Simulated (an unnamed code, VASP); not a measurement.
# TaS2 (2H-TaS2, 1 layer): VASP beside the unnamed code, part 2 of 2

Wanted: the spread between two codes on one cell, functional and k mesh. The structure shown is the start of the unnamed-code relaxation below; VASP solves that cell, so the two are compared at the walk's first step.

VASP 6.6.1 and the unnamed code.

So far: The starting structure; the unnamed code: relaxation, PBE.

### 3. VASP: single point, PBE, start cell

Level of this step: PBE; plane waves and PAW (S, Ta_pv) (VASP).

The same cell, functional, mesh and smearing now go to VASP, with its own data sets.

Lines of VASP's logs that name or quote its potential files are left out.

INCAR

```
SYSTEM = TaS2
PREC = Accurate
ENCUT = 400
EDIFF = 1E-06
NELM = 120
ISMEAR = -1
SIGMA = 0.05
LREAL = .FALSE.
ALGO = Normal
GGA = PE
NBANDS = 17
LASPH = .TRUE.
LORBIT = 11
LWAVE = .FALSE.
LCHARG = .FALSE.
ISIF = 2
LDIPOL = .TRUE.
IDIPOL = 3
DIPOL = 0.5 0.5 0.5
LVHAR = .TRUE.
GGA_COMPAT = .FALSE.
NELMDL = -8
```

POSCAR

```
TaS2
1.0
    3.3400000000      0.0000000000      0.0000000000
   -1.6700000000      2.8925250000      0.0000000000
    0.0000000000      0.0000000000     20.4879600000
S Ta
2 1
Direct
    0.3333333333      0.6666666667      0.4148778112
    0.3333333333      0.6666666667      0.5851221888
    0.0000000000      0.0000000000      0.5000000000
```

KPOINTS

```
Automatic mesh
0
Gamma
12 12 1
0 0 0
```

The projector-augmented-wave data sets are S and Ta_pv (PBE family, release 64).

Command:

```sh
$ mpirun -np 1 vasp_std
```

Numbers of over 12 decimals in the logs are rounded to 6 here.

What it wrote:

```text
[banner, memory and clock lines left out]
running    1 mpi-ranks, on    1 nodes
 distrk:  each k-point on    1 cores,    1 groups
 distr:  one band on    1 cores,    1 groups

 POSCAR found type information on POSCAR S Ta
 POSCAR found :  2 types and       3 ions
 LDA part: xc-table for (Slater+PW92), standard interpolation
 POSCAR, INCAR and KPOINTS ok, starting setup
 FFT: planning ... GRIDC
 FFT: planning ... GRID_SOFT
 FFT: planning ... GRID
 WAVECAR not read
 entering main loop
       N       E                     dE             d eps       ncg     rms          rms(c)
DAV:   1     0.109470589047E+03    0.10947E+03   -0.95537E+03   806   0.831E+02
DAV:   2    -0.137526339981E+02   -0.12322E+03   -0.12103E+03   853   0.190E+02
DAV:   3    -0.244276300280E+02   -0.10675E+02   -0.10607E+02   931   0.560E+01
DAV:   4    -0.245985870677E+02   -0.17096E+00   -0.17052E+00   929   0.812E+00
DAV:   5    -0.246037590882E+02   -0.51720E-02   -0.51667E-02   916   0.131E+00
DAV:   6    -0.246039613311E+02   -0.20224E-03   -0.20223E-03   906   0.249E-01
DAV:   7    -0.246039706336E+02   -0.93025E-05   -0.93023E-05   962   0.514E-02
DAV:   8    -0.246039711397E+02   -0.50605E-06   -0.50623E-06   826   0.117E-02    0.152E+01
DAV:   9    -0.229872221495E+02    0.16167E+01   -0.10764E+01   747   0.173E+01    0.841E+00
DAV:  10    -0.228273085437E+02    0.15991E+00   -0.27835E+00   758   0.770E+00    0.353E+00
DAV:  11    -0.227332747320E+02    0.94034E-01   -0.61259E-01   803   0.439E+00    0.800E-01
DAV:  12    -0.227312175950E+02    0.20571E-02   -0.19898E-02   805   0.948E-01    0.410E-01
DAV:  13    -0.227292788194E+02    0.19388E-02   -0.78580E-03   824   0.564E-01    0.839E-02
DAV:  14    -0.227290823845E+02    0.19643E-03   -0.90239E-04   857   0.195E-01    0.775E-02
[...]
DAV:  19    -0.227292869589E+02   -0.63980E-04   -0.18082E-05   827   0.217E-02    0.508E-03
DAV:  20    -0.227293182034E+02   -0.31245E-04   -0.25679E-06   760   0.795E-03    0.524E-03
DAV:  21    -0.227293270797E+02   -0.88763E-05   -0.23410E-06   723   0.656E-03    0.477E-03
DAV:  22    -0.227293357191E+02   -0.86394E-05   -0.37865E-07   622   0.258E-03    0.165E-03
DAV:  23    -0.227293429903E+02   -0.72711E-05   -0.36640E-07   697   0.203E-03    0.307E-03
DAV:  24    -0.227293462876E+02   -0.32974E-05   -0.97593E-08   562   0.118E-03    0.129E-03
DAV:  25    -0.227293481279E+02   -0.18403E-05   -0.51121E-08   524   0.797E-04    0.528E-04
DAV:  26    -0.227293491162E+02   -0.98829E-06   -0.35849E-08   529   0.759E-04
   1 F= -.22729349E+02 E0= -.22718281E+02  d E =-.221363E-01
```

Parts of OUTCAR (step 3):

```text
ion  position               nearest neighbor table
   1  0.333  0.667  0.415-   3 2.60   3 2.60   3 2.60
   2  0.333  0.667  0.585-   3 2.60   3 2.60   3 2.60
   3  0.000  0.000  0.500-   1 2.60   2 2.60   1 2.60   2 2.60   1 2.60   2 2.60

  LATTYP: Found a hexagonal cell.
 ALAT       =     3.3400000000
 C/A-ratio  =     6.1341197605

 Subroutine GETGRP returns: Found 12 space group operations
 (whereof 12 operations were pure point group operations)

The static configuration has the point symmetry D_3h.

 Found     19 irreducible k-points:

   k-points           NKPTS =     19   k-points in BZ     NKDIM =     19   number of bands    NBANDS=     17

   dimension x,y,z NGX =    24 NGY =   24 NGZ =  140
   dimension x,y,z NGXF=    48 NGYF=   48 NGZF=  280

   ENCUT  =  400.0 eV  29.40 Ry    5.42 a.u.   5.45  5.45 33.41*2*pi/ulx,y,z

   NELECT =      23.0000    total number of electrons

 k-points in reciprocal lattice and weights: Automatic mesh
   0.00000000  0.00000000  0.00000000       0.007
   0.08333333 -0.00000000  0.00000000       0.042
   0.16666667 -0.00000000  0.00000000       0.042
   0.25000000  0.00000000  0.00000000       0.042
   0.33333333 -0.00000000  0.00000000       0.042
   0.41666667 -0.00000000  0.00000000       0.042
   0.50000000  0.00000000  0.00000000       0.021
   0.08333333  0.08333333  0.00000000       0.042
   0.16666667  0.08333333  0.00000000       0.083
[...]
0.33333333  0.25000000  0.00000000       0.083
   0.33333333  0.33333333  0.00000000       0.014

 dipolmoment           0.000000      0.000000     -0.000000 electrons x Angstroem

 average (electrostatic) potential at core
       1 -93.7868       2 -93.7868       3 -46.0445

 E-fermi :  -2.7488

 k-point     1 :       0.0000    0.0000    0.0000
  band No.  band energies     occupation
    ...
      7      -4.6415      2.00000
      8      -4.3100      2.00000
      9      -4.3100      2.00000
     10      -3.3973      2.00000
     11      -3.3973      2.00000
     12      -2.3345      0.00050
     13       0.0318      0.00000
     14       0.0318      0.00000
     15       0.4033      0.00000
     16       0.4033      0.00000
    ...

 k-point     2 :       0.0833   -0.0000    0.0000
  band No.  band energies     occupation
    ...
      7      -4.7547      2.00000
      8      -4.6355      2.00000
      9      -4.2345      2.00000
     10      -3.5513      2.00000
     11      -3.5348      2.00000
     12      -2.3655      0.00094
     13      -0.1623      0.00000
     14      -0.0044      0.00000
     15       0.3430      0.00000
     16       0.5631      0.00000
    ...

 k-point     3 :       0.1667   -0.0000    0.0000
  band No.  band energies     occupation
    ...
      7      -5.3887      2.00000
      8      -5.0872      2.00000
      9      -4.0388      2.00000
     10      -3.9129      2.00000
     11      -3.8987      2.00000
     12      -2.5392      0.02979
     13      -0.3971      0.00000
     14      -0.0505      0.00000
     15       0.3780      0.00000
     16       0.9234      0.00000
    ...

  Total       -2.3433510     -2.3433513     -8.9526919      0.0000000      0.0000000      0.0000000
  in kB      -18.9681786    -18.9681806    -72.4672722      0.0000000      0.0000000      0.0000000
  external PRESSURE =     -36.8012105 kB  Pullay stress =       0.0000000 kB

  energy-cutoff  :      400.00
  volume of cell :      197.93
      direct lattice vectors                 reciprocal lattice vectors
     3.340000000  0.000000000  0.000000000     0.299401198  0.172859353  0.000000000
    -1.670000000  2.892525000  0.000000000     0.000000000  0.345718706  0.000000000
     0.000000000  0.000000000 20.487960000     0.000000000  0.000000000  0.048809154

 POSITION                                       TOTAL-FORCE (eV/Angst)
 -----------------------------------------------------------------------------------
     -0.00000      1.92835      8.50000         0.000000      0.000000      2.560826
     -0.00000      1.92835     11.98796         0.000000     -0.000000     -2.560826
      0.00000      0.00000     10.24398        -0.000000      0.000000      0.000000
 -----------------------------------------------------------------------------------
    total drift:                                0.000000     -0.000000     -0.000000

  FREE ENERGIE OF THE ION-ELECTRON SYSTEM (eV)
  ---------------------------------------------------
  free  energy   TOTEN  =       -22.7293491162 eV

  energy  without entropy=      -22.7072128351  energy(sigma->0) =      -22.71828098

 vacuum level on the upper side and lower side of the slab         3.106         3.106

 total charge
# of ion       s       p       d       tot
------------------------------------------
    1        1.360   2.301   0.000   3.661
    2        1.360   2.301   0.000   3.661
    3        0.276   6.162   2.153   8.592
--------------------------------------------------
tot          2.995  10.764   2.153  15.913

[... 3 further parts left out ...]
```

### 4. Side by side

Known differences besides the potentials themselves: the data sets hold 25 valence electrons in the unnamed code (on its default PAW (the set named soft_2) files) and 23 in VASP; the cutoff is 420 eV in the unnamed code and 400 eV in VASP. Total energies have different zeros and are not compared.

Forces (eV/Å; atoms numbered as in POSCAR):

| atom | unnamed code x, y, z | VASP x, y, z |
| --- | --- | --- |
| S1 | 0.000, 0.000, 2.561 | 0.000, 0.000, 2.561 |
| S2 | 0.000, 0.000, -2.561 | 0.000, 0.000, -2.561 |
| Ta3 | 0.000, 0.000, 0.000 | 0.000, 0.000, 0.000 |

The forces differ by 0.2 meV/Å r.m.s., which is 0.0 % of the r.m.s. force of 1.207 eV/Å (both taken over all components). Where the cell holds vacuum, a pressure given here is an average over it and none of the material.

### 5. Outcome

| Property | Result |
| --- | --- |
| r.m.s. force difference (single point, PBE, start cell) | 0.014 % of the r.m.s. force |

**Reading.** The r.m.s. force difference is 0.014 % of the r.m.s. force (single point, PBE, start cell), within the 3 % picked in this series as the mark of a large difference. The data sets hold unlike numbers of valence electrons (25 in the unnamed code and 23 in VASP), so part of the differences may come from the potentials. How closely two codes agree says nothing of how well the functional describes the real material.

[Lines on the potential files, build, host, timing and source positions are cut from VASP's logs without a mark.]

[Logs are printed without paths, hosts, clocks, repeated set-up lines and the standing remarks that a program may print on its own settings, such as how far it seeks lower states.]

[Hosts, paths, dates, database ids (printed as entryN), source tags and the programs' standing remarks are cut or masked in the printed files.]

[VASP runs that did not converge can be left out without a line of their own.]
